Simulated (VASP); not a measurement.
VASP ran on this input.

**KPOINTS**
```
Automatic mesh
0
gamma
 11 11 11
```

### INCAR
```
# general
SYSTEM   =  HgSe
PREC     =  Accurate
ENCUT    =  520
LREAL    =  F
LASPH    =  T

# electronic loop
EDIFF    =  1E-7
NELM     =  100
ALGO     =  Normal
LMAXMIX  =  6

# smearing
ISMEAR   =  -5

# functional
GGA      =  RE

# ions
ISIF     =  2

# output
LWAVE    =  F
LCHARG   =  T
LORBIT   =  11
NEDOS    =  601
```

POSCAR:
```
HgSe
1
    0.0000000000     3.1680842503     3.1680842503
    3.1680842503     0.0000000000     3.1680842503
    3.1680842503     3.1680842503     0.0000000000
Hg Se
1 1
Direct
  0.0000000000   0.0000000000   0.0000000000
  0.2500000000   0.2500000000   0.2500000000
```

POTCAR, in this order: Hg Se (PBE.64 set). Program: vasp_std.

Problem. Translate this revPBE calculation to Quantum ESPRESSO's pw.x.

Solution. One equivalent input (not run):
```
&CONTROL
  calculation = 'scf'
  pseudo_dir = './pseudo'
  outdir = './out'
  tprnfor = .true.
  tstress = .true.
/
&SYSTEM
  ibrav = 0
  nat = 2
  ntyp = 2
  ecutwfc = 86
  occupations = 'tetrahedra'
  input_dft = 'revpbe'
/
&ELECTRONS
  conv_thr = 7.3e-09
  electron_maxstep = 100
/
ATOMIC_SPECIES
  Hg 200.592 Hg.upf
  Se 78.971 Se.upf
CELL_PARAMETERS angstrom
     0.0000000    3.1680843    3.1680843
     3.1680843    0.0000000    3.1680843
     3.1680843    3.1680843    0.0000000
ATOMIC_POSITIONS crystal
  Hg   0.0000000  0.0000000  0.0000000
  Se   0.2500000  0.2500000  0.2500000
K_POINTS automatic
  11 11 11 0 0 0
```
The two are equivalent in intent, not identical: the potentials are each code's own (VASP's PAW set, PseudoDojo norm-conserving files in pw.x), so ENCUT and ecutwfc are chosen apart and not converted; conv_thr bounds pw.x's estimated SCF error, while EDIFF bounds the energy change between steps.

The compound is HgSe in the zinc blende structure. It was relaxed first, which changed the volume by +13 %.
